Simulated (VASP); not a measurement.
Computed with HSE06 screened hybrid, VASP's PBE PAW potentials (set 64) (plane waves; VASP).

The input files of a VASP run:

POSCAR:
```
Zn36O37
1
    4.9323206973    -8.5430314063     0.0000000000
    4.9323206973     8.5430314063     0.0000000000
    0.0000000000     0.0000000000    10.5847754337
Zn O
36 37
Direct
  0.2213540584   0.1097650294   0.2422831431
  0.1109605879   0.2224326190   0.9915908343
  0.2298813143   0.1267153434   0.7398146787
  0.1229167208   0.2282444332   0.5056809615
  0.2215765663   0.4452146655   0.2426014981
  0.1119053403   0.5554689960   0.9946272538
  0.2295272677   0.4376447185   0.7402983300
  0.1112629883   0.5556972727   0.5009120811
  0.2186647751   0.7760373477   0.2520424510
  0.1118806341   0.8903710213   0.9945041990
  0.2231314602   0.7787492679   0.7479407659
  0.1113222910   0.8892858301   0.5007934193
  0.5525059675   0.1138070122   0.2555629178
  0.4446056054   0.2223933233   0.9925110288
  0.5632779928   0.1038586696   0.7610070800
  0.4373836683   0.2285483363   0.5059513351
  0.5569796489   0.4450913655   0.2432686960
  0.4447946668   0.5558545818   0.9928577810
  0.5438133535   0.4387703702   0.7413425177
  0.4373507301   0.5419892187   0.5062163365
  0.5527044194   0.7721257865   0.2557014602
  0.4420784731   0.8877749905   0.0097622683
  0.5631328510   0.7926002371   0.7609286354
  0.4449337014   0.8890980130   0.5006957051
  0.8950857320   0.1142808280   0.2550411127
  0.7789006281   0.2248356667   0.0101904943
  0.8727764766   0.1033397985   0.7614375965
  0.7774229957   0.2218409020   0.5005819446
  0.8909123710   0.4481613904   0.2522122596
  0.7774250530   0.5554413946   0.9951915307
  0.8892035819   0.4439419484   0.7482745626
  0.7778421940   0.5556598263   0.5010938739
  0.8908386283   0.7760931990   0.2523199730
  0.7791659792   0.8875044115   0.0101863745
  0.8894383928   0.7791773379   0.7481484452
  0.7774751078   0.8891823845   0.5005477442
  0.2141771173   0.0957159442   0.4249231260
  0.1104966671   0.2221176139   0.1823679921
  0.2223590263   0.1111063006   0.9362255080
  0.0854387616   0.2101432675   0.7116831302
  0.2144827835   0.4522384105   0.4253341560
  0.1092411304   0.5576252482   0.1832642676
  0.2226124729   0.4453502096   0.9364900869
  0.1126253762   0.5552486178   0.6903654007
  0.2225053963   0.7780305904   0.4406400602
  0.1090830274   0.8849606086   0.1831884924
  0.2247412886   0.7793104823   0.9380613569
  0.1128693334   0.8919413962   0.6902376496
  0.5524473117   0.1140200440   0.4446811889
  0.4449662335   0.2219742361   0.1832137202
  0.5586950068   0.1081260812   0.9504799171
  0.4580402757   0.2113633214   0.7103109625
  0.5704923742   0.4520766394   0.4264306365
  0.4451200092   0.5564682281   0.1834167836
  0.5566137768   0.4451786648   0.9370697716
  0.4577494552   0.5801632321   0.7098613741
  0.5525689061   0.7719789016   0.4447480842
  0.4441239702   0.8886926768   0.1983405981
  0.5589427629   0.7841819565   0.9503999279
  0.4449431739   0.8892392772   0.6900619559
  0.8946888257   0.1141879962   0.4443400309
  0.7779095095   0.2226689280   0.1988035820
  0.8820959226   0.1077005439   0.9509805259
  0.7777378782   0.2224771583   0.6898737778
  0.8888524811   0.4444599069   0.4407991201
  0.7816273124   0.5575515015   0.1838923213
  0.8879099615   0.4421920139   0.9384477914
  0.7772244649   0.5555559767   0.6906242148
  0.8888400935   0.7778917622   0.4408807276
  0.7780405450   0.8888003843   0.1987494041
  0.8879418954   0.7790898233   0.9383303206
  0.7777767240   0.8891289694   0.6899071583
  0.3308155260   0.3315965492   0.5878935882
```

File KPOINTS:
```
Automatic mesh
0
Gamma
1 1 1
0 0 0
```

INCAR:
```
SYSTEM=Zn36O37
PREC=Normal; ENCUT=400; LREAL=Auto
LASPH=T; ISYM=0; NELECT=656.0
EDIFF=1E-5; NELM=50; NELMIN=4
ALGO=Normal; LMAXMIX=4
ISMEAR=0; SIGMA=0.05
GGA=PE; LHFCALC=T; AEXX=0.25
HFSCREEN=0.2; PRECFOCK=Fast
ISIF=0
LWAVE=F; LCHARG=F
```

POTCAR, in this order: Zn O (PBE.64 set). Program: vasp_gam. Read from the step before: WAVECAR.

What VASP printed:

File OUTCAR:
```
 ion  position               nearest neighbor table
   1  0.221  0.110  0.242-  37 1.94  38 2.01  50 2.01  46 2.02
   2  0.111  0.222  0.992-  39 1.99  43 1.99  63 2.00  38 2.02
   3  0.230  0.127  0.740-  40 1.99  52 2.00  48 2.07  39 2.08  73 2.38  16 3.04
   4  0.123  0.228  0.506-  73 1.98  61 2.06  41 2.10  37 2.10  40 2.20
   5  0.222  0.445  0.243-  41 1.94  38 2.01  54 2.01  42 2.02
   6  0.112  0.555  0.995-  43 1.98  42 2.00  47 2.00  67 2.00
   7  0.230  0.438  0.740-  40 1.99  56 2.00  44 2.07  43 2.08  73 2.40
   8  0.111  0.556  0.501-  41 1.94  45 2.00  65 2.00  44 2.01
   9  0.219  0.776  0.252-  45 2.00  42 2.00  46 2.00  58 2.01
  10  0.112  0.890  0.995-  39 1.98  46 2.00  71 2.00  47 2.00
  11  0.223  0.779  0.748-  60 1.99  44 2.00  48 2.00  47 2.01
  12  0.111  0.889  0.501-  37 1.94  69 2.00  45 2.00  48 2.01
  13  0.553  0.114  0.256-  50 2.00  49 2.00  58 2.02  62 2.02
  14  0.445  0.222  0.993-  39 1.99  55 1.99  51 2.00  50 2.02
  15  0.563  0.104  0.761-  52 1.90  64 1.98  60 1.98  51 2.01
  16  0.437  0.229  0.506-  73 1.99  49 2.07  53 2.10  37 2.10  52 2.19   3 3.04
  17  0.557  0.445  0.243-  53 1.94  50 2.01  54 2.01  66 2.02
  18  0.445  0.556  0.993-  43 1.99  55 1.99  59 2.00  54 2.02
  19  0.544  0.439  0.741-  52 1.99  56 1.99  68 2.07  55 2.07  73 2.44
  20  0.437  0.542  0.506-  73 1.99  57 2.07  53 2.10  41 2.10  56 2.18
  21  0.553  0.772  0.256-  54 1.99  57 2.00  58 2.02  70 2.02
  22  0.442  0.888  0.010-  51 1.99  59 1.99  58 2.00  47 2.01
  23  0.563  0.793  0.761-  56 1.89  72 1.98  60 1.99  59 2.01
  24  0.445  0.889  0.501-  45 2.00  60 2.00  57 2.01  49 2.01
  25  0.895  0.114  0.255-  38 1.99  61 2.00  70 2.02  62 2.02
  26  0.779  0.225  0.010-  63 1.99  51 1.99  62 2.00  67 2.01
  27  0.873  0.103  0.761-  40 1.89  64 1.98  72 1.98  63 2.01
  28  0.777  0.222  0.501-  64 2.00  65 2.00  49 2.01  61 2.01
  29  0.891  0.448  0.252-  65 2.00  42 2.00  66 2.00  62 2.01
  30  0.777  0.555  0.995-  55 1.98  66 2.00  71 2.00  67 2.00
  31  0.889  0.444  0.748-  64 1.99  44 2.00  68 2.01  67 2.01
  32  0.778  0.556  0.501-  53 1.94  69 2.00  65 2.00  68 2.01
  33  0.891  0.776  0.252-  69 2.00  66 2.00  46 2.00  70 2.01
  34  0.779  0.888  0.010-  63 1.98  59 1.99  70 2.00  71 2.01
  35  0.889  0.779  0.748-  72 1.99  48 2.00  68 2.01  71 2.01
  36  0.777  0.889  0.501-  69 2.00  72 2.00  57 2.01  61 2.01
  37  0.214  0.096  0.425-   1 1.94  12 1.94  16 2.10   4 2.10
  38  0.110  0.222  0.182-  25 1.99   1 2.01   5 2.01   2 2.02
  39  0.222  0.111  0.936-  10 1.98  14 1.99   2 1.99   3 2.08
  40  0.085  0.210  0.712-  27 1.89   7 1.99   3 1.99   4 2.20
  41  0.214  0.452  0.425-   5 1.94   8 1.94  20 2.10   4 2.10
  42  0.109  0.558  0.183-   6 2.00  29 2.00   9 2.00   5 2.02
  43  0.223  0.445  0.936-   6 1.98  18 1.99   2 1.99   7 2.08
  44  0.113  0.555  0.690-  11 2.00  31 2.00   8 2.01   7 2.07
  45  0.223  0.778  0.441-   9 2.00   8 2.00  24 2.00  12 2.00
  46  0.109  0.885  0.183-  10 2.00  33 2.00   9 2.00   1 2.02
  47  0.225  0.779  0.938-   6 2.00  10 2.00  22 2.01  11 2.01
  48  0.113  0.892  0.690-  11 2.00  35 2.00  12 2.01   3 2.07
  49  0.552  0.114  0.445-  13 2.00  24 2.01  28 2.01  16 2.07
  50  0.445  0.222  0.183-  13 2.00  17 2.01   1 2.01  14 2.02
  51  0.559  0.108  0.950-  22 1.99  26 1.99  14 2.00  15 2.01
  52  0.458  0.211  0.710-  15 1.90  19 1.99   3 2.00  16 2.19
  53  0.570  0.452  0.426-  32 1.94  17 1.94  20 2.10  16 2.10
  54  0.445  0.556  0.183-  21 1.99  17 2.01   5 2.01  18 2.02
  55  0.557  0.445  0.937-  30 1.98  18 1.99  14 1.99  19 2.07
  56  0.458  0.580  0.710-  23 1.89  19 1.99   7 2.00  20 2.18
  57  0.553  0.772  0.445-  21 2.00  24 2.01  36 2.01  20 2.07
  58  0.444  0.889  0.198-  22 2.00   9 2.01  13 2.02  21 2.02
  59  0.559  0.784  0.950-  34 1.99  22 1.99  18 2.00  23 2.01
  60  0.445  0.889  0.690-  15 1.98  23 1.99  11 1.99  24 2.00
  61  0.895  0.114  0.444-  25 2.00  28 2.01  36 2.01   4 2.06
  62  0.778  0.223  0.199-  26 2.00  29 2.01  25 2.02  13 2.02
  63  0.882  0.108  0.951-  34 1.98  26 1.99   2 2.00  27 2.01
  64  0.778  0.222  0.690-  27 1.98  15 1.98  31 1.99  28 2.00
  65  0.889  0.444  0.441-  29 2.00  32 2.00   8 2.00  28 2.00
  66  0.782  0.558  0.184-  30 2.00  33 2.00  29 2.00  17 2.02
  67  0.888  0.442  0.938-  30 2.00   6 2.00  26 2.01  31 2.01
  68  0.777  0.556  0.691-  35 2.01  31 2.01  32 2.01  19 2.07
  69  0.889  0.778  0.441-  33 2.00  32 2.00  12 2.00  36 2.00
  70  0.778  0.889  0.199-  34 2.00  33 2.01  25 2.02  21 2.02
  71  0.888  0.779  0.938-  30 2.00  10 2.00  34 2.01  35 2.01
  72  0.778  0.889  0.690-  27 1.98  23 1.98  35 1.99  36 2.00
  73  0.331  0.332  0.588-   4 1.98  16 1.99  20 1.99   3 2.38   7 2.40  19 2.44
 Subroutine IBZKPT returns following result:
...
```

OSZICAR:
```
       N       E                     dE             d eps       ncg     rms          rms(c)
DAV:   1    -0.410554721762E+03   -0.41055E+03   -0.24716E+01   963   0.431E+01    0.105E+01
DAV:   2    -0.410381218701E+03    0.17350E+00   -0.11808E+01   951   0.145E+01    0.363E+00
DAV:   3    -0.410408519374E+03   -0.27301E-01   -0.11300E+00   996   0.456E+00    0.202E+00
DAV:   4    -0.410411021668E+03   -0.25023E-02   -0.15708E-01   969   0.131E+00    0.116E+00
DAV:   5    -0.410405870479E+03    0.51512E-02   -0.18570E-02   924   0.419E-01    0.682E-01
DAV:   6    -0.410403594798E+03    0.22757E-02   -0.22742E-03  1032   0.256E-01    0.412E-01
DAV:   7    -0.410403058084E+03    0.53671E-03   -0.30870E-03   888   0.161E-01    0.244E-01
DAV:   8    -0.410402806401E+03    0.25168E-03   -0.31391E-04  1203   0.172E-01    0.145E-01
DAV:   9    -0.410402740646E+03    0.65755E-04   -0.41616E-04  1140   0.103E-01    0.859E-02
DAV:  10    -0.410402724697E+03    0.15949E-04   -0.23436E-04   879   0.536E-02    0.530E-02
DAV:  11    -0.410402710594E+03    0.14103E-04   -0.32635E-05   789   0.396E-02    0.326E-02
DAV:  12    -0.410402704743E+03    0.58507E-05   -0.35644E-05   753   0.264E-02
   1 F= -.41040270E+03 E0= -.41040270E+03  d E =-.106890E-17
```

### OUTCAR
```
------------------------ aborting loop because EDIFF is reached ----------------------------------------
  volume of cell :      892.02
      direct lattice vectors                 reciprocal lattice vectors
     4.932320697 -8.543031406  0.000000000     0.101372159 -0.058527234  0.000000000
     4.932320697  8.543031406  0.000000000     0.101372159  0.058527234  0.000000000
     0.000000000  0.000000000 10.584775434     0.000000000  0.000000000  0.094475316
  FREE ENERGIE OF THE ION-ELECTRON SYSTEM (eV)
  ---------------------------------------------------
  free  energy   TOTEN  =      -410.4027047430 eV

  energy  without entropy=     -410.4027047430  energy(sigma->0) =     -410.40270474

  exchange ACFDT corr.  =         0.00000000  see jH, gK, PRB 81, 115126
```
(Selected blocks of OUTCAR.)

The cell is charged, with a uniform compensating background. The supercell is sampled at Γ alone, which is coarse: total energies, pressure and levels can be off, energies of defects by several tenths of an eV.

The cell is a supercell with a defect, built from ZnO (wurtzite): O_i, charge -2. The cell's shape comes from a PBE relaxation. The run is not spin-polarised, so no state with unpaired spins was tried.
